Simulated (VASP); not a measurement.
# PbAu2 (Fm-3m) in VASP: single point with r2SCAN

Aim: the single point of PbAu2 with r2SCAN.

Program: VASP 6.6.1. These are calculated values, not measurements. Logs are shortened: lines on timing, memory, paths and dates and some standing lists are left out, and cuts for length are marked.

## Step 1: The cell of the first run

The structure is cubic, space group Fm-3m (No. 225). The conventional cell has a = 6.567 Å, b = 6.567 Å, c = 6.567 Å, α = 90.00°, β = 90.00°, γ = 90.00°. Within 3.7 Å of Pb (site symmetry m-3m) lie 8 Au at 2.84 Å. Au (site symmetry -43m) has 4 Pb at 2.84 Å and 6 Au at 3.28 Å within 3.7 Å.

## Step 2: Single point, r2SCAN

File POSCAR:

```
PbAu2
1.0
    0.0000000000      3.2837290000      3.2837290000
    3.2837290000      0.0000000000      3.2837290000
    3.2837290000      3.2837290000      0.0000000000
Pb Au
1 2
Direct
    0.0000000000      0.0000000000      0.0000000000
    0.2500000000      0.2500000000      0.2500000000
    0.7500000000      0.7500000000      0.7500000000
```

File INCAR.step1:

```
SYSTEM = PbAu2
PREC = Accurate
ENCUT = 550
ISMEAR = -1
SIGMA = 0.1
LREAL = .FALSE.
LASPH = .TRUE.
NELM = 120
NBANDS = 25
GGA = PE
ALGO = Normal
EDIFF = 1E-5
LWAVE = .TRUE.
LCHARG = .FALSE.
GGA_COMPAT = .FALSE.
```

File INCAR.step2:

```
SYSTEM = PbAu2
PREC = Accurate
ENCUT = 550
EDIFF = 1E-6
ISMEAR = -1
SIGMA = 0.1
LREAL = .FALSE.
LASPH = .TRUE.
NELM = 120
ALGO = Normal
ISIF = 2
LWAVE = .FALSE.
LCHARG = .TRUE.
METAGGA = R2SCAN
LMIXTAU = .TRUE.
LELF = .TRUE.
LVHAR = .TRUE.
NBANDS = 25
ISTART = 1
GGA_COMPAT = .FALSE.
```

File KPOINTS:

```
Automatic mesh
0
G
  9 9 9
  0 0 0
```

Potentials or basis: VASP PAW PBE potentials, release 64 (Pb_d, Au).

On the command line:

```sh
> cat potpaw_PBE.64/Pb_d/POTCAR potpaw_PBE.64/Au/POTCAR > POTCAR
> cp INCAR.step1 INCAR
> mpirun -np 1 vasp_std > vasp.out
> cp INCAR.step2 INCAR
> mpirun -np 1 vasp_std > vasp.out
```

OUTCAR:

```text
SYSTEM = PbAu2
   PREC = Accurate
   ENCUT = 550
   EDIFF = 1E-6
   ISMEAR = -1
   LREAL = .FALSE.
   LASPH = .TRUE.
   NELM = 120
   ISIF = 2
   METAGGA = R2SCAN
   ISTART = 1

 ion  position               nearest neighbor table
   1  0.000  0.000  0.000-   3 2.84   3 2.84   3 2.84   2 2.84   2 2.84   2 2.84   3 2.84   2 2.84

   2  0.250  0.250  0.250-   1 2.84   1 2.84   1 2.84   1 2.84   3 3.28   3 3.28   3 3.28   3 3.28
                             3 3.28   3 3.28
   3  0.750  0.750  0.750-   1 2.84   1 2.84   1 2.84   1 2.84   2 3.28   2 3.28   2 3.28   2 3.28
                             2 3.28   2 3.28

  LATTYP: Found a face centered cubic cell.
 ALAT       =     6.5674580000

  Lattice vectors:

 A1 = (   0.0000000000,   3.2837290000,   3.2837290000)
 A2 = (   3.2837290000,   0.0000000000,   3.2837290000)
 A3 = (   3.2837290000,   3.2837290000,   0.0000000000)

Analysis of symmetry for initial positions (statically):
=====================================================================
 Subroutine PRICEL returns:
 Original cell was already a primitive cell.

 Routine SETGRP: Setting up the symmetry group for a
 face centered cubic supercell.

 Subroutine GETGRP returns: Found 48 space group operations
 (whereof 48 operations were pure point group operations)
 out of a pool of 48 trial point group operations.

The static configuration has the point symmetry O_h .

Analysis of symmetry for dynamics (positions and initial velocities):
=====================================================================
 Subroutine PRICEL returns:
 Original cell was already a primitive cell.

 Routine SETGRP: Setting up the symmetry group for a
 face centered cubic supercell.

 Subroutine GETGRP returns: Found 48 space group operations
 (whereof 48 operations were pure point group operations)
 out of a pool of 48 trial point group operations.

The dynamic configuration has the point symmetry O_h .

 Subroutine INISYM returns: Found 48 space group operations
 (whereof 48 operations are pure point group operations),
 and found     1 'primitive' translations

----------------------------------------------------------------------------------------

                                     Primitive cell

  volume of cell :      70.8161

  direct lattice vectors                    reciprocal lattice vectors
     0.000000000  3.283729000  3.283729000    -0.152265915  0.152265915  0.152265915
     3.283729000  0.000000000  3.283729000     0.152265915 -0.152265915  0.152265915
     3.283729000  3.283729000  0.000000000     0.152265915  0.152265915 -0.152265915

  length of vectors
     4.643894087  4.643894087  4.643894087     0.263732301  0.263732301  0.263732301

  position of ions in fractional coordinates (direct lattice)
     0.000000000  0.000000000  0.000000000
     0.250000000  0.250000000  0.250000000
     0.750000000  0.750000000  0.750000000

  ion indices of the primitive-cell ions
   primitive index   ion index
                 1           1
                 2           2
                 3           3

----------------------------------------------------------------------------------------

 KPOINTS: Automatic mesh

Automatic generation of k-mesh.
 Grid dimensions read from file:
 generate k-points for:    9    9    9

 Generating k-lattice:

  Cartesian coordinates                     Fractional coordinates (reciprocal lattice)
    -0.016918435  0.016918435  0.016918435     0.111111111  0.000000000  0.000000000
     0.016918435 -0.016918435  0.016918435     0.000000000  0.111111111  0.000000000
     0.016918435  0.016918435 -0.016918435     0.000000000  0.000000000  0.111111111

  Length of vectors
     0.029303589  0.029303589  0.029303589

  Shift w.r.t. Gamma in fractional coordinates (k-lattice)
     0.000000000  0.000000000  0.000000000

 Subroutine IBZKPT returns following result:
 ===========================================

 Found     35 irreducible k-points:

 Following reciprocal coordinates:
            Coordinates               Weight
  0.000000  0.000000  0.000000      1.000000
  0.111111  0.000000  0.000000      8.000000
  0.222222  0.000000  0.000000      8.000000
  0.333333  0.000000  0.000000      8.000000
  0.444444  0.000000  0.000000      8.000000
  0.111111  0.111111  0.000000      6.000000
[... 16 lines left out ...]
 -0.333333  0.333333  0.000000     12.000000
  0.444444  0.444444  0.000000      6.000000
 [... further k-points ...]
   k-points           NKPTS =     35   k-points in BZ     NKDIM =     35   number of bands    NBANDS=     25
   number of dos      NEDOS =    301   number of ions     NIONS =      3
   total plane-waves  NPLWV =  46656
   dimension x,y,z NGX =    36 NGY =   36 NGZ =   36
   dimension x,y,z NGXF=    72 NGYF=   72 NGZF=   72
   ions per type =               1   2
   NGX,Y,Z   is equivalent  to a cutoff of  12.89, 12.89, 12.89 a.u.
   NGXF,Y,Z  is equivalent  to a cutoff of  25.78, 25.78, 25.78 a.u.
 SYSTEM =  PbAu2
   PREC   = accura    normal or accurate (medium, high low for compatibility)
   ISTART =      1    job   : 0-new  1-cont  2-samecut
   ICHARG =      0    charge: 1-file 2-atom 10-const
   ISPIN  =      1    spin polarized calculation?
   LNONCOLLINEAR =      F non collinear calculations
   LSORBIT =      F    spin-orbit coupling
   LASPH  =      T    aspherical Exc in radial PAW
   ENCUT  =  550.0 eV  40.42 Ry    6.36 a.u.   8.88  8.88  8.88*2*pi/ulx,y,z
   NELM   =    120;   NELMIN=  2; NELMDL=  0     # of ELM steps
   EDIFF  = 0.1E-05   stopping-criterion for ELM
   LREAL  =      F    real-space projection
   EDIFFG = 0.1E-04   stopping-criterion for IOM
   NSW    =      0    number of steps for IOM
   IBRION =     -1    ionic relax: 0-MD 1-quasi-New 2-CG
   NFREE  =      0    steps in history (QN), initial steepest desc. (CG)
   ISIF   =      2    stress and relaxation
   ISYM   =      2    0-nonsym 1-usesym 2-fastsym
   POTIM  = 0.5000    time-step for ionic-motion
   TEBEG  =    0.0;   TEEND  =   0.0 temperature during run
   PSTRESS=    0.0 pullay stress
   NELECT =      36.0000    total number of electrons
   NUPDOWN=      -1.0000    fix difference up-down
   EMIN   =  10.00;   EMAX   =-10.00  energy-range for DOS
   EFERMI =   0.00;   METHOD = LEGACY
   ISMEAR =    -1;   SIGMA  =   0.10  broadening in eV -4-tet -1-fermi 0-gaus
   EFERMI_NEDOS =   21; number of points for ismear=-14 and -15
   IALGO  =     38    algorithm
   IMIX   =      4    mixing-type and parameters
     AMIX     =   0.40;   BMIX     =  1.00
     AMIX_MAG =   1.60;   BMIX_MAG =  1.00
  volume/ion in A,a.u.               =      23.61       159.30
  Fermi-wavevector in a.u.,A,eV,Ry     =   1.306567  2.469054 23.226742  1.707117
  Thomas-Fermi vector in A             =   2.437360
   LORBIT       =      0    0 simple, 1 ext, 2 COOP (PROOUT), +10 PAW based schemes
   METAGGA = R2SCAN    functional components
   LHFCALC =     F    Hartree Fock is set to
   AEXX    =    0.0000 exact exchange contribution
   IVDW    =     0    specifies the selected vdW correction
   LEPSILON=     F    determine dielectric tensor
   LRPA    =     F    only Hartree local field effects (RPA)
 non-spin polarized calculation
  energy-cutoff  :      550.00
  volume of cell :       70.82
 maximum number of plane-waves:      2091
   NGX = 17   NGY = 17   NGZ = 17

 number of electron      35.9999998 magnetization

 Free energy of the ion-electron system (eV)
  ---------------------------------------------------
  ext. energy  EPLUGINS =         0.00000000
  ---------------------------------------------------
  free energy    TOTEN  =      -156.86020738 eV

  energy without entropy =     -156.81174582  energy(sigma->0) =     -156.83597660

 E-fermi :   6.8213     XC(G=0): -11.6127

 val. band max:        6.7838839636   @ k =  -0.3333   0.3333   0.1111
 cond. band min:       6.8304631027   @ k =   0.3333   0.3333   0.0000
 fundamental gap:      0.0465791391
 Fermi energy:         6.8212989020

 k-point     1 :       0.0000    0.0000    0.0000
  band No.  band energies     occupation
      1     -10.6843      2.00000
      2     -10.6843      2.00000
      3     -10.6843      2.00000
      4     -10.5922      2.00000
      5     -10.5922      2.00000
      6      -4.3363      2.00000
[... 17 lines left out ...]
     24      11.1064      0.00000
     25      15.7831      0.00000

 k-point     2 :       0.1111    0.0000    0.0000
  band No.  band energies     occupation
      1     -10.6867      2.00000
      2     -10.6839      2.00000
      3     -10.6839      2.00000
      4     -10.5910      2.00000
      5     -10.5910      2.00000
      6      -4.2252      2.00000
[... 17 lines left out ...]
     24      12.8100      0.00000
     25      15.6212      0.00000

 k-point     3 :       0.2222    0.0000    0.0000
  band No.  band energies     occupation
      1     -10.6930      2.00000
      2     -10.6830      2.00000
      3     -10.6830      2.00000
      4     -10.5879      2.00000
      5     -10.5879      2.00000
      6      -3.9168      2.00000
[... 17 lines left out ...]
     24      13.3271      0.00000
     25      16.0073      0.00000

 k-point     4 :       0.3333    0.0000    0.0000
  band No.  band energies     occupation
      1     -10.7006      2.00000
      2     -10.6820      2.00000
      3     -10.6820      2.00000
      4     -10.5842      2.00000
      5     -10.5842      2.00000
      6      -3.5034      2.00000
[... 17 lines left out ...]
     24      13.9830      0.00000
     25      16.7563      0.00000
[... 477 lines left out ...]
 k-point    22 :      -0.4444    0.3333    0.0000
  band No.  band energies     occupation
      1     -10.7138      2.00000
      2     -10.6828      2.00000
      3     -10.6759      2.00000
      4     -10.5892      2.00000
      5     -10.5694      2.00000
      6      -2.7940      2.00000
[... 17 lines left out ...]
     24      16.5202      0.00000
     25      17.6944      0.00000

 k-point    23 :      -0.3333    0.3333    0.0000
  band No.  band energies     occupation
      1     -10.7043      2.00000
      2     -10.6905      2.00000
      3     -10.6777      2.00000
      4     -10.5852      2.00000
      5     -10.5738      2.00000
      6      -2.8356      2.00000
[... 17 lines left out ...]
     24      16.0320      0.00000
     25      16.1210      0.00000

 k-point    24 :       0.4444    0.4444    0.0000
  band No.  band energies     occupation
      1     -10.7241      2.00000
      2     -10.6739      2.00000
      3     -10.6739      2.00000
      4     -10.5939      2.00000
      5     -10.5648      2.00000
      6      -2.7952      2.00000
[... 17 lines left out ...]
     24      17.5287      0.00000
     25      18.8155      0.00000

 [... further k-points ...]

------------------------ aborting loop because EDIFF is reached ----------------------------------------

  FORCE on cell =-STRESS in cart. coord.  units (eV):
  Direction    XX          YY          ZZ          XY          YZ          ZX
  --------------------------------------------------------------------------------------
  -------------------------------------------------------------------------------------
  Total        1.4107216      1.4107216      1.4107216     -0.0000000     -0.0000000      0.0000000
  in kB       31.9168456     31.9168456     31.9168456     -0.0000000     -0.0000000      0.0000000
  external PRESSURE =      31.9168456 kB  Pullay stress =       0.0000000 kB

 VOLUME and BASIS-vectors are now :
 -----------------------------------------------------------------------------
  energy-cutoff  :      550.00
  volume of cell :       70.82
      direct lattice vectors                 reciprocal lattice vectors
     0.000000000  3.283729000  3.283729000    -0.152265915  0.152265915  0.152265915
     3.283729000  0.000000000  3.283729000     0.152265915 -0.152265915  0.152265915
     3.283729000  3.283729000  0.000000000     0.152265915  0.152265915 -0.152265915

 POSITION                                       TOTAL-FORCE (eV/Angst)
 -----------------------------------------------------------------------------------
      0.00000      0.00000      0.00000        -0.000000      0.000000     -0.000000
      1.64186      1.64186      1.64186         0.000000      0.000000      0.000000
      4.92559      4.92559      4.92559        -0.000000     -0.000000     -0.000000
 -----------------------------------------------------------------------------------
    total drift:                                0.000000      0.000000      0.000000

  FREE ENERGIE OF THE ION-ELECTRON SYSTEM (eV)
  ---------------------------------------------------
  free  energy   TOTEN  =      -156.8602073792 eV

  energy  without entropy=     -156.8117458164  energy(sigma->0) =     -156.83597660
```

Run time: 3.7 min. Hardware: 1 thread of Intel Xeon (Emerald Rapids), shared host; peak memory 0.26 GiB.

What came out:

| Quantity | Value |
| --- | --- |
| Free energy | -156.8602 eV |
| Pressure | 3.2 GPa |
| Band gap on the k mesh | zero (bands 18 and 19 overlap by 4.23 eV) |

Caveat: the cell stands under pressure; the PAW data sets were made with another functional, which shifts forces and pressure a little; spin-orbit coupling is left out, which moves the levels of the heavy elements.

The gap in the log of VASP goes by the Fermi energy; the results here count the filled bands.